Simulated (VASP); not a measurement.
OSZICAR of a VASP run on TiSe2 (1T layered):

OSZICAR:
```
       N       E                     dE             d eps       ncg     rms          rms(c)
DAV:   1     0.203256832063E+03    0.20326E+03   -0.11610E+04  1856   0.146E+03
DAV:   2     0.421476359377E+01   -0.19904E+03   -0.19735E+03  2000   0.371E+02
DAV:   3    -0.155487963166E+02   -0.19764E+02   -0.19149E+02  3064   0.103E+02
DAV:   4    -0.160080021190E+02   -0.45921E+00   -0.45906E+00  2160   0.166E+01
DAV:   5    -0.160305495894E+02   -0.22547E-01   -0.22546E-01  3064   0.297E+00    0.125E+01
DAV:   6    -0.148469801357E+02    0.11836E+01   -0.49919E+01  2592   0.493E+01    0.121E+01
DAV:   7    -0.133184422491E+02    0.15285E+01   -0.33958E+01  2648   0.373E+01    0.505E+00
DAV:   8    -0.130358610257E+02    0.28258E+00   -0.41545E+00  2320   0.149E+01    0.199E+00
DAV:   9    -0.129930968211E+02    0.42764E-01   -0.34343E-01  2336   0.441E+00    0.525E-01
DAV:  10    -0.129931760547E+02   -0.79234E-04   -0.32573E-02  2360   0.139E+00    0.234E-01
DAV:  11    -0.129934893685E+02   -0.31331E-03   -0.16514E-02  2616   0.821E-01    0.177E-01
DAV:  12    -0.129929283931E+02    0.56098E-03   -0.32133E-03  2488   0.370E-01    0.411E-02
DAV:  13    -0.129929271515E+02    0.12416E-05   -0.51867E-05  2216   0.577E-02    0.236E-02
DAV:  14    -0.129929174609E+02    0.96906E-05   -0.59510E-05  2832   0.466E-02    0.449E-03
DAV:  15    -0.129929173100E+02    0.15083E-06   -0.16464E-06  2032   0.919E-03    0.177E-03
DAV:  16    -0.129929173332E+02   -0.23184E-07   -0.23009E-07  1808   0.306E-03
   1 F= -.12992917E+02 E0= -.12993158E+02  d E =-.129929E+02
```

Q: Which electronic solver shows in the log?

A: It is blocked Davidson (ALGO = Normal, or the opening steps of other solvers). The INCAR had ALGO = Normal.

Q: Can the final energy be trusted as converged?

A: The calculation finished and met its thresholds. It stopped with EDIFF = 1E-7, NELM = 100, NSW = 30 and EDIFFG = -0.01 after 1 ionic step (rev-vdW-DF2, plane waves, VASP's PBE PAW potentials (set 64)).

The compound is TiSe2 in the 1T layered structure. It was relaxed first.
